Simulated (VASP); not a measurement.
# H4CSO2 in VASP: single point with PBE+D3(BJ)

Aim: the single point of H4CSO2 with PBE+D3(BJ).

Program: VASP 6.6.1. These are calculated values, not measurements. Logs are shortened: lines on timing, memory, paths and dates and some standing lists are left out, and cuts for length are marked.

## (1) The cell of the first run

The cell holds a disordered packing, 40 atoms: a = 8.504 Å, b = 8.504 Å, c = 8.504 Å, α = 90.00°, β = 90.00°, γ = 90.00°.

## (2) Single point, PBE+D3(BJ)

INCAR reads:

```
ALGO = Normal
EDIFF = 1E-6
ENCUT = 1000
GGA = PE
GGA_COMPAT = F
ISIF = 2
ISMEAR = -1
IVDW = 12
LASPH = T
LCHARG = T
LELF = T
LREAL = Auto
LVHAR = T
LWAVE = F
NBANDS = 91
NELM = 120
PREC = Accurate
SIGMA = 0.02
```

KPOINTS reads:

```
k-points
0
Gamma
  1 1 1
```

POSCAR reads:

```
H4CSO2
1.0
    8.5040350000      0.0000000000      0.0000000000
    0.0000000000      8.5040350000      0.0000000000
    0.0000000000      0.0000000000      8.5040350000
S H O C
5 20 10 5
Direct
    0.2759866346      0.3266096624      0.1382755363
    0.5470932328      0.8448930420      0.6599337844
    0.4697299576      0.3136863853      0.6379677412
    0.5853221441      0.9520421776      0.0480712979
    0.9539118783      0.1672500172      0.7823462627
    0.3530559317      0.3215414800      0.0039628247
    0.1322548649      0.3293612973      0.0551738087
    0.5946706475      0.9858614176      0.5975869102
    0.3907792007      0.8849563766      0.6372151573
    0.5602634514      0.4102170323      0.5590287434
    0.3804429309      0.3356877059      0.5131328834
    0.5745155094      0.9398479663     -0.1119468582
    0.4514797975      0.8651657713      0.0423681229
    1.0569923572      0.0972479535      0.6846749808
    0.8435995383      0.0716248228      0.7234095344
    0.9115555145      0.5226930510      0.7077934181
    0.8072638459      0.6995737906      0.4554073449
    0.0971186031      0.7719041608      0.3589472527
    0.2189196070      0.9763130091      0.1227534929
    0.2515864528      0.5447178898      0.7168009069
    0.1538681344      0.7401662858      0.9556639877
    0.9979380376      0.2402506575      0.4676838701
    0.7842277225      0.1647218056      0.1925556515
    0.3460004574      0.5524553932      0.2495991609
    0.5952821220      0.7491737746      0.3501396690
    0.8346390860      0.6064885669      0.6621562588
    1.0323452338      0.5936476038      0.4820300011
    0.1184261354      0.7898956201      0.2475295551
    0.2295733731      0.9788059433      0.3743164274
    0.2622637372      0.6289602524      0.7844746641
    0.0234594519      0.5463524080      0.8874375517
    0.9439048640      0.2457774456      0.3625337854
    0.7952577806      0.0138522478      0.3789965587
    0.3856992592      0.6537367262      0.2902857291
    0.5935182534      0.5027260589      0.3067720206
    0.9040884709      0.6451525658      0.5297720435
    0.1962715346      0.9196810690      0.2484702850
    0.1404392150      0.6342048216      0.8852856321
    0.8413888231      0.1350888137      0.3160029327
    0.5357104010      0.6341225077      0.3117108526
```

Potentials or basis: VASP PAW PBE potentials, release 64 (S, H_h, O_h, C_h).

The run is started by

```
> cat potpaw_PBE.64/S/POTCAR potpaw_PBE.64/H_h/POTCAR potpaw_PBE.64/O_h/POTCAR potpaw_PBE.64/C_h/POTCAR > POTCAR
> mpirun -np 1 vasp_gam > vasp.out
```

OUTCAR:

```text
EDIFF = 1E-6
   ENCUT = 1000
   GGA = PE
   ISIF = 2
   ISMEAR = -1
   IVDW = 12
   LASPH = T
   LREAL = Auto
   NELM = 120
   PREC = Accurate
 IVDW          = 12

 ion  position               nearest neighbor table
   1  0.276  0.327  0.138-   6 1.32   7 1.41
   2  0.547  0.845  0.660-   8 1.37   9 1.39
   3  0.470  0.314  0.638-  10 1.31  11 1.32
   4  0.585  0.952  0.048-  13 1.36  12 1.37
   5  0.954  0.167  0.782-  15 1.34  14 1.35
   6  0.353  0.322  0.004-   1 1.32
   7  0.132  0.329  0.055-   1 1.41
   8  0.595  0.986  0.598-   2 1.37
   9  0.391  0.885  0.637-   2 1.39
  10  0.560  0.410  0.559-   3 1.31
  11  0.380  0.336  0.513-   3 1.32
[... 12 lines left out ...]
  24  0.346  0.552  0.250-  34 0.99
  25  0.595  0.749  0.350-  40 1.15
  26  0.835  0.606  0.662-  16 1.04  36 1.31
  27  0.032  0.594  0.482-  36 1.24
  28  0.118  0.790  0.248-  18 0.98  37 1.29
  29  0.230  0.979  0.374-  37 1.22
  30  0.262  0.629  0.784-  20 0.92  38 1.35
  31  0.023  0.546  0.887-  38 1.24
  32  0.944  0.246  0.363-  22 1.01  39 1.34
  33  0.795  0.014  0.379-  39 1.23
  34  0.386  0.654  0.290-  24 0.99  40 1.30
  35  0.594  0.503  0.307-  40 1.22
  36  0.904  0.645  0.530-  17 1.14  27 1.24  26 1.31
  37  0.196  0.920  0.248-  19 1.19  29 1.22  28 1.29
  38  0.140  0.634  0.885-  21 1.09  31 1.24  30 1.35
  39  0.841  0.135  0.316-  23 1.18  33 1.23  32 1.34
  40  0.536  0.634  0.312-  25 1.15  35 1.22  34 1.30

  LATTYP: Found a simple cubic cell.
 ALAT       =     8.5040350000

  Lattice vectors:

 A1 = (   8.5040350000,   0.0000000000,   0.0000000000)
 A2 = (   0.0000000000,   8.5040350000,   0.0000000000)
 A3 = (   0.0000000000,   0.0000000000,   8.5040350000)

Analysis of symmetry for initial positions (statically):
=====================================================================
 Subroutine PRICEL returns:
 Original cell was already a primitive cell.

 Routine SETGRP: Setting up the symmetry group for a
 simple cubic supercell.

 Subroutine GETGRP returns: Found  1 space group operations
 (whereof  1 operations were pure point group operations)
 out of a pool of 48 trial point group operations.

The static configuration has the point symmetry C_1 .

Analysis of symmetry for dynamics (positions and initial velocities):
=====================================================================
 Subroutine PRICEL returns:
 Original cell was already a primitive cell.

 Routine SETGRP: Setting up the symmetry group for a
 simple cubic supercell.

 Subroutine GETGRP returns: Found  1 space group operations
 (whereof  1 operations were pure point group operations)
 out of a pool of 48 trial point group operations.

The dynamic configuration has the point symmetry C_1 .

 Subroutine INISYM returns: Found  1 space group operations
 (whereof  1 operations are pure point group operations),
 and found     1 'primitive' translations

----------------------------------------------------------------------------------------

                                     Primitive cell

  volume of cell :     615.0000

  direct lattice vectors                    reciprocal lattice vectors
     8.504035000  0.000000000  0.000000000     0.117591238  0.000000000  0.000000000
     0.000000000  8.504035000  0.000000000     0.000000000  0.117591238  0.000000000
     0.000000000  0.000000000  8.504035000     0.000000000  0.000000000  0.117591238

  length of vectors
     8.504035000  8.504035000  8.504035000     0.117591238  0.117591238  0.117591238

  position of ions in fractional coordinates (direct lattice)
     0.275986635  0.326609662  0.138275536
     0.547093233  0.844893042  0.659933784
     0.469729958  0.313686385  0.637967741
     0.585322144  0.952042178  0.048071298
     0.953911878  0.167250017  0.782346263
     0.353055932  0.321541480  0.003962825
[... 32 lines left out ...]
     0.841388823  0.135088814  0.316002933
     0.535710401  0.634122508  0.311710853

  ion indices of the primitive-cell ions
   primitive index   ion index
                 1           1
                 2           2
                 3           3
                 4           4
                 5           5
                 6           6
[... 32 lines left out ...]
                39          39
                40          40

----------------------------------------------------------------------------------------

 KPOINTS: k-points

Automatic generation of k-mesh.
 Grid dimensions read from file:
 generate k-points for:    1    1    1

 Generating k-lattice:

  Cartesian coordinates                     Fractional coordinates (reciprocal lattice)
     0.117591238  0.000000000  0.000000000     1.000000000  0.000000000  0.000000000
     0.000000000  0.117591238  0.000000000     0.000000000  1.000000000  0.000000000
     0.000000000  0.000000000  0.117591238     0.000000000  0.000000000  1.000000000

  Length of vectors
     0.117591238  0.117591238  0.117591238

  Shift w.r.t. Gamma in fractional coordinates (k-lattice)
     0.000000000  0.000000000  0.000000000

 Subroutine IBZKPT returns following result:
 ===========================================

 Found      1 irreducible k-points:

 Following reciprocal coordinates:
            Coordinates               Weight
  0.000000  0.000000  0.000000      1.000000
   k-points           NKPTS =      1   k-points in BZ     NKDIM =      1   number of bands    NBANDS=     91
   number of dos      NEDOS =    301   number of ions     NIONS =     40
   total plane-waves  NPLWV = 729000
   dimension x,y,z NGX =    90 NGY =   90 NGZ =   90
   dimension x,y,z NGXF=   180 NGYF=  180 NGZF=  180
   ions per type =               5  20  10   5
   NGX,Y,Z   is equivalent  to a cutoff of  17.59, 17.59, 17.59 a.u.
   NGXF,Y,Z  is equivalent  to a cutoff of  35.19, 35.19, 35.19 a.u.
 SYSTEM =  unknown system
   PREC   = accura    normal or accurate (medium, high low for compatibility)
   ISTART =      0    job   : 0-new  1-cont  2-samecut
   ICHARG =      2    charge: 1-file 2-atom 10-const
   ISPIN  =      1    spin polarized calculation?
   LNONCOLLINEAR =      F non collinear calculations
   LSORBIT =      F    spin-orbit coupling
   LASPH  =      T    aspherical Exc in radial PAW
   ENCUT  = 1000.0 eV  73.50 Ry    8.57 a.u.  21.93 21.93 21.93*2*pi/ulx,y,z
   NELM   =    120;   NELMIN=  2; NELMDL= -5     # of ELM steps
   EDIFF  = 0.1E-05   stopping-criterion for ELM
   LREAL  =      T    real-space projection
   EDIFFG = 0.1E-04   stopping-criterion for IOM
   NSW    =      0    number of steps for IOM
   IBRION =     -1    ionic relax: 0-MD 1-quasi-New 2-CG
   NFREE  =      0    steps in history (QN), initial steepest desc. (CG)
   ISIF   =      2    stress and relaxation
   ISYM   =      2    0-nonsym 1-usesym 2-fastsym
   POTIM  = 0.5000    time-step for ionic-motion
   TEBEG  =    0.0;   TEEND  =   0.0 temperature during run
   PSTRESS=    0.0 pullay stress
   NELECT =     130.0000    total number of electrons
   NUPDOWN=      -1.0000    fix difference up-down
   EMIN   =  10.00;   EMAX   =-10.00  energy-range for DOS
   EFERMI =   0.00;   METHOD = LEGACY
   ISMEAR =    -1;   SIGMA  =   0.02  broadening in eV -4-tet -1-fermi 0-gaus
   EFERMI_NEDOS =   21; number of points for ismear=-14 and -15
   IALGO  =     38    algorithm
   IMIX   =      4    mixing-type and parameters
     AMIX     =   0.40;   BMIX     =  1.00
     AMIX_MAG =   1.60;   BMIX_MAG =  1.00
  volume/ion in A,a.u.               =      15.38       103.76
  Fermi-wavevector in a.u.,A,eV,Ry     =   0.975209  1.842877 12.939577  0.951032
  Thomas-Fermi vector in A             =   2.105730
   LORBIT       =      0    0 simple, 1 ext, 2 COOP (PROOUT), +10 PAW based schemes
   GGA     = PE    functional components
   LHFCALC =     F    Hartree Fock is set to
   AEXX    =    0.0000 exact exchange contribution
   IVDW    =    12    specifies the selected vdW correction
   LEPSILON=     F    determine dielectric tensor
   LRPA    =     F    only Hartree local field effects (RPA)
 non-spin polarized calculation
  energy-cutoff  :     1000.00
  volume of cell :      615.00
 maximum number of plane-waves:     21934
 NGX is ok and might be reduce to    90
   NGX = 43   NGY = 43   NGZ = 43

 number of electron     129.9999999 magnetization

 Free energy of the ion-electron system (eV)
  ---------------------------------------------------
  ext. energy  EPLUGINS =         0.00000000
  ---------------------------------------------------
  free energy    TOTEN  =      -205.71519891 eV

  energy without entropy =     -205.71519891  energy(sigma->0) =     -205.71519891

 E-fermi :  -1.2222     XC(G=0):  -6.5522

 val. band max:       -1.7910905797   @ k =   0.0000   0.0000   0.0000
 cond. band min:       1.6844133735   @ k =   0.0000   0.0000   0.0000
 fundamental gap:      3.4755039532
 Fermi energy:        -1.2222076523

 k-point     1 :       0.0000    0.0000    0.0000
  band No.  band energies     occupation
      1     -24.5054      2.00000
      2     -24.3713      2.00000
      3     -24.1325      2.00000
      4     -24.1170      2.00000
      5     -23.6244      2.00000
      6     -22.1378      2.00000
[... 69 lines left out ...]
     76       3.4267      0.00000
     77       3.9570      0.00000
 [bands above 77 left out]

------------------------ aborting loop because EDIFF is reached ----------------------------------------

 Edisp (eV)   -2.03833

 E8    (eV) :    -0.5295

  FORCE on cell =-STRESS in cart. coord.  units (eV):
  Direction    XX          YY          ZZ          XY          YZ          ZX
  --------------------------------------------------------------------------------------
  -------------------------------------------------------------------------------------
  Total      -1.98532     1.17560     2.11447     0.06398     1.67078    -1.05520
  in kB      -5.17210     3.06265     5.50855     0.16669     4.35267    -2.74898
  external pressure =        1.13 kB  Pullay stress =        0.00 kB

 VOLUME and BASIS-vectors are now :
 -----------------------------------------------------------------------------
  energy-cutoff  :     1000.00
  volume of cell :      615.00
      direct lattice vectors                 reciprocal lattice vectors
     8.504035000  0.000000000  0.000000000     0.117591238  0.000000000  0.000000000
     0.000000000  8.504035000  0.000000000     0.000000000  0.117591238  0.000000000
     0.000000000  0.000000000  8.504035000     0.000000000  0.000000000  0.117591238

 POSITION                                       TOTAL-FORCE (eV/Angst)
 -----------------------------------------------------------------------------------
      2.34700      2.77750      1.17590        -1.667690     -0.213755     -0.124686
      4.65250      7.18500      5.61210        -0.779713      0.665024     -0.660369
      3.99460      2.66760      5.42530        -0.294233     -0.444474      0.695644
      4.97760      8.09620      0.40880        -0.446655     -0.174560      0.080992
      8.11210      1.42230      6.65310         0.140818      0.075048     -0.111037
      3.00240      2.73440      0.03370         0.612843      0.033642     -0.642477
[... 32 lines left out ...]
      7.15520      1.14880      2.68730        -1.421901     -0.554109     -1.208101
      4.55570      5.39260      2.65080         1.262454      0.121322      1.035501
 -----------------------------------------------------------------------------------
    total drift:                               -0.013486      0.020941      0.010116

  FREE ENERGIE OF THE ION-ELECTRON SYSTEM (eV)
  ---------------------------------------------------
  free  energy   TOTEN  =      -207.7535293868 eV

  energy  without entropy=     -207.7535293868  energy(sigma->0) =     -207.75352939
```

Wall time 5.1 min (1 thread of Intel Xeon Platinum 8259CL at 2.50GHz (Skylake/Cascade Lake), shared host); peak memory 1.2 GiB.

Results:

```yaml
Free_energy: -207.7535 eV
Pressure: 0.1 GPa
Largest_force: 3.351 eV/Å
Band_gap_on_the_k_mesh: 3.48 eV
Dispersion_energy_per_atom: -0.051 eV
```

Forces in eV/Å, atoms in the order of the input:
```
S   -1.668 -0.214 -0.125
S   -0.780  0.665 -0.660
S   -0.294 -0.444  0.696
S   -0.447 -0.175  0.081
S    0.141  0.075 -0.111
H    0.613  0.034 -0.642
H    1.046  0.111  0.804
H   -0.131 -0.474  0.054
H    0.793 -0.194  0.046
H    1.174  0.759 -0.154
H   -0.927 -0.418 -0.583
H    0.359  0.147 -0.126
H    0.203  0.102  0.424
H    0.312 -0.038  0.036
H   -0.367 -0.107 -0.006
H   -1.105  1.343  0.333
H    1.370  0.478  0.146
H   -0.177 -1.012  0.367
H   -0.116 -0.850  1.803
H   -0.184 -2.605 -2.100
H   -0.137  0.109  0.654
H   -0.959 -0.667 -0.784
H    1.192  0.142  1.572
H   -0.479 -0.330 -0.167
H   -0.353 -1.008 -0.572
O    1.416 -1.733  0.754
O   -0.917  1.020  0.881
O   -1.325 -1.085 -1.618
O    0.743  1.202  0.155
O   -0.188  2.172  2.298
O    2.132  0.885  0.144
O    0.171  0.130  0.111
O    0.958  1.020  0.427
O   -1.029  0.954 -0.371
O    0.983  0.175 -0.011
C   -0.993 -1.115 -2.045
C    0.480  2.045 -0.786
C   -1.351 -0.665 -0.751
C   -1.422 -0.554 -1.208
C    1.262  0.121  1.036
```

Stress tensor (GPa, compression positive):
```
-0.52  0.02 -0.27
 0.02  0.31  0.44
-0.27  0.44  0.55
```

Caveat: the k points lie up to 0.74 Å⁻¹ apart.
